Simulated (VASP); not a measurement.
## VASP 6.6.1 run: RbPbCl$_{3}$

INCAR

```
SIGMA = 0.02
ENCUT = 520
PREC = Accurate
EDIFF = 1E-7
GGA = PE
IBRION = -1
NSW = 0
LCHARG = .FALSE.
LWAVE = .FALSE.
ISIF = 2
LREAL = Auto
ISMEAR = -1
NELM = 70
NBANDS = 30
LASPH = .TRUE.
```

KPOINTS

```
KPOINTS created by Atomic Simulation Environment
0
Gamma
4 4 4
0 0 0
```

POSCAR

```
Rb Pb Cl
 1.0000000000000000
     5.7428325390000001    0.0000000000000000    0.0000000000000000
     0.0000000000000000    5.7428325390000001    0.0000000000000000
     0.0000000000000000    0.0000000000000000    5.6371196125000003
 Rb  Pb  Cl
   1   1   3
Cartesian
  0.0000000000000000  0.0000000000000000  0.0000000000000000
  2.8714162695000001  2.8714162695000001  2.8185598062500006
  2.8714162695000001  2.8714162695000001  0.0000000000000000
  2.8714162695000001  0.0000000000000000  2.8185598062500006
  0.0000000000000000  2.8714162695000001  2.8185598062500006
```

The recommended PBE PAW datasets give the neutral cell 44 valence electrons.

Command

```
mpirun -np 1 vasp_std
```

OSZICAR

```
N       E                     dE             d eps       ncg     rms          rms(c)
DAV:   1     0.402714284202E+03    0.40271E+03   -0.19275E+04  1080   0.133E+03
DAV:   2     0.263884620353E+02   -0.37633E+03   -0.36088E+03  1342   0.313E+02
DAV:   3    -0.164089419067E+02   -0.42797E+02   -0.42338E+02  1334   0.115E+02
DAV:   4    -0.183016847826E+02   -0.18927E+01   -0.18877E+01  1768   0.304E+01
DAV:   5    -0.183462283445E+02   -0.44544E-01   -0.44535E-01  1426   0.307E+00    0.510E+00
DAV:   6    -0.173841506443E+02    0.96208E+00   -0.16275E+00  1546   0.130E+01    0.330E+00
DAV:   7    -0.173307575844E+02    0.53393E-01   -0.64265E-01  1642   0.413E+00    0.195E+00
DAV:   8    -0.173428031042E+02   -0.12046E-01   -0.88576E-02  1512   0.238E+00    0.363E-01
DAV:   9    -0.173386525217E+02    0.41506E-02   -0.23198E-02  1716   0.112E+00    0.150E-01
DAV:  10    -0.173390700063E+02   -0.41748E-03   -0.26954E-03  1382   0.320E-01    0.489E-02
DAV:  11    -0.173390968359E+02   -0.26830E-04   -0.29194E-04  1696   0.120E-01    0.199E-02
DAV:  12    -0.173390976409E+02   -0.80500E-06   -0.41608E-05  1508   0.633E-02    0.116E-02
DAV:  13    -0.173390968452E+02    0.79573E-06   -0.47697E-06  1390   0.122E-02    0.402E-03
DAV:  14    -0.173390969817E+02   -0.13648E-06   -0.11518E-06  1414   0.125E-02    0.810E-04
DAV:  15    -0.173390970351E+02   -0.53397E-07   -0.63612E-08  1000   0.247E-03
   1 F= -.17339097E+02 E0= -.17339097E+02  d E =-.298065E-12
```

Standard output (part)

```
POSCAR found type information on POSCAR RbPbCl
 POSCAR found :  3 types and       5 ions
|     You have a (more or less) 'small supercell' and for smaller cells       |
|     it is recommended to use the reciprocal-space projection scheme!        |
|     The real-space optimization is not efficient for small cells and it     |
|     is also less accurate ...                                               |
|     Therefore, set LREAL=.FALSE. in the INCAR file.                         |
 LDA part: xc-table for (Slater+PW92), standard interpolation
 POSCAR, INCAR and KPOINTS ok, starting setup
 WAVECAR not read
 entering main loop
```

From OUTCAR

```
k-points           NKPTS =     18   k-points in BZ     NKDIM =     18   number of bands    NBANDS=     30

   NELECT =      44.0000    total number of electrons

   dimension x,y,z NGX =    48 NGY =   48 NGZ =   42
   dimension x,y,z NGXF=    96 NGYF=   96 NGZF=   84

  energy-cutoff  :      520.00
  volume of cell :      185.91
      direct lattice vectors                 reciprocal lattice vectors
     5.742832539  0.000000000  0.000000000     0.174130099  0.000000000  0.000000000
     0.000000000  5.742832539  0.000000000     0.000000000  0.174130099  0.000000000
     0.000000000  0.000000000  5.637119613     0.000000000  0.000000000  0.177395562

 k-points in reciprocal lattice and weights: KPOINTS created by Atomic Simulation Env
   0.00000000  0.00000000  0.00000000       0.016
   0.25000000  0.00000000  0.00000000       0.062
   0.50000000  0.00000000  0.00000000       0.031
   0.25000000  0.25000000  0.00000000       0.062
   0.50000000  0.25000000  0.00000000       0.062
   0.50000000  0.50000000  0.00000000       0.016
   0.00000000  0.00000000  0.25000000       0.031
   0.25000000  0.00000000  0.25000000       0.125
   ...

 E-fermi :   1.2656

 k-point     1 :       0.0000    0.0000    0.0000
  band No.  band energies     occupation
      1     -25.9763      2.00000
      2     -15.8206      2.00000
      3     -15.7928      2.00000
      4     -15.6353      2.00000
      5     -15.6292      2.00000
      6     -15.6292      2.00000
      7     -13.9029      2.00000
      8     -13.1831      2.00000
      9     -13.1754      2.00000
     10     -10.0277      2.00000
     11     -10.0277      2.00000
     12     -10.0257      2.00000
     13      -5.7248      2.00000
     14      -3.4929      2.00000
     15      -3.3642      2.00000
     16      -3.3642      2.00000
     17      -1.4663      2.00000
     18      -1.4663      2.00000
     19      -1.4282      2.00000
     20      -1.4104      2.00000
     21      -1.4104      2.00000
     22      -1.4074      2.00000
     23       3.8941      0.00000
     24       5.8854      0.00000
     25       5.9211      0.00000
     26       6.6998      0.00000
     27       6.7441      0.00000
     28       6.7443      0.00000
     29       6.7740      0.00000
     30       6.7740      0.00000

 k-point     2 :       0.2500    0.0000    0.0000
  band No.  band energies     occupation
      1     -25.9762      2.00000
      2     -15.8167      2.00000
      3     -15.7624      2.00000
      4     -15.6358      2.00000
      5     -15.6297      2.00000
      6     -15.6292      2.00000
      7     -13.8359      2.00000
      8     -13.3037      2.00000
      9     -13.1802      2.00000
     10     -10.0265      2.00000
     11     -10.0252      2.00000
     12     -10.0245      2.00000
     13      -6.1864      2.00000
     14      -3.4501      2.00000
     15      -3.3179      2.00000
     16      -2.4877      2.00000
     17      -1.5042      2.00000
     18      -1.5035      2.00000
     19      -1.4863      2.00000
     20      -1.4517      2.00000
     21      -1.4265      2.00000
     22      -1.3329      2.00000
     23       4.3487      0.00000
     24       5.3846      0.00000
     25       6.1727      0.00000
     26       6.2697      0.00000
     27       6.3069      0.00000
     28       6.5358      0.00000
     29       6.9868      0.00000
     30       7.3575      0.00000

 ...

  Total       -0.2343560     -0.2343560      0.7273945      0.0000000      0.0000000      0.0000000
  in kB       -2.0196549     -2.0196549      6.2686071      0.0000000      0.0000000      0.0000000
  external PRESSURE =       0.7430991 kB  Pullay stress =       0.0000000 kB

 POSITION                                       TOTAL-FORCE (eV/Angst)
 -----------------------------------------------------------------------------------
      0.00000      0.00000      0.00000         0.000000      0.000000      0.000000
      2.87142      2.87142      2.81856         0.000000      0.000000      0.000000
      2.87142      2.87142      0.00000         0.000000      0.000000      0.000000
      2.87142      0.00000      2.81856         0.000000      0.000000      0.000000
      0.00000      2.87142      2.81856         0.000000      0.000000      0.000000
 -----------------------------------------------------------------------------------
    total drift:                                0.000000     -0.000000     -0.000000

  FREE ENERGIE OF THE ION-ELECTRON SYSTEM (eV)
  ---------------------------------------------------
  free  energy   TOTEN  =       -17.3390970351 eV

  energy  without entropy=      -17.3390970351  energy(sigma->0) =      -17.33909704
```

It converged. Results: gap between bands v and c on the k mesh 2.14 eV; least direct gap on the k mesh 2.14 eV; pressure 0.1 GPa. Band v is the last that the valence electrons fill when counted band by band, and c is the next.

On sound settings PBE gives a gap of 2.14 eV on its mesh and a pressure of 0.1 GPa for the intended cell.

The run took about 2.3 min on one core of a shared host (Intel Xeon Platinum 8488C) and held 0.32 GiB at most.
